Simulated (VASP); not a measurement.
Input:

```yaml
crystal:
  lattice:
    - [4.21753, 0.00000, 0.00000]
    - [-2.10877, 3.65249, 0.00000]
    - [0.00000, 0.00000, 19.40628]
  atoms:
    - { symbol: In, position: [0.66667, 0.33333, 0.42585] }
    - { symbol: In, position: [0.66667, 0.33333, 0.57415] }
    - { symbol: Se, position: [0.33333, 0.66667, 0.36071] }
    - { symbol: Se, position: [0.33333, 0.66667, 0.63929] }
```

All values below come from PBE GGA, VASP's PBE PAW potentials (set 64) (plane waves; VASP 6.6.1). Run with 300 eV cut-off, 5×5×1 Γ-centred mesh, Fermi-Dirac smearing of 0.14 eV, potentials In_d Se.

The cell holds a wide vacuum, so values per volume refer to the whole cell.

Q: Predict the energy per atom (σ→0), largest force.

A: 
```
Property                                Value
---------------------  ----------------------
energy per atom (σ→0)  -340.6 kJ/mol of atoms
largest force                      0.327 eV/Å
```

Only differences to runs with the same potentials and settings are physical.

The cell is a sheet with vacuum, built from a generated structure.
